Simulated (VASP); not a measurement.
Here is the system:

```yaml
crystal:
  lattice:
    - [1.48704, -2.57564, 0.00000]
    - [1.48704, 2.57564, 0.00000]
    - [0.00000, 0.00000, 3.23504]
  atoms:
    - { symbol: Al, position: [0.00000, 0.00000, 0.00000] }
    - { symbol: B, position: [0.33333, 0.66667, 0.50000] }
    - { symbol: B, position: [0.66667, 0.33333, 0.50000] }
```

The numbers are results of LDA (Ceperley-Alder, Perdew-Zunger), VASP's LDA PAW potentials (set 64) (plane waves; VASP), not measurements. Settings: 520 eV cut-off, 13×13×11 Γ-centred mesh, tetrahedra with Blöchl corrections, potentials Al B.

The cores are frozen, which limits the accuracy of field gradients.

Give the principal components of the electric field gradient (V/Å²) and the asymmetry η at each nucleus.

```tsv
atom	Vxx	Vyy	Vzz	η
Al1	0.1	0.1	-0.3	-
B2	-6.0	-6.0	12.0	0.00
B3	-6.0	-6.0	12.0	0.00
```

The compound is AlB2 in the AlB2 type structure. It was relaxed first.
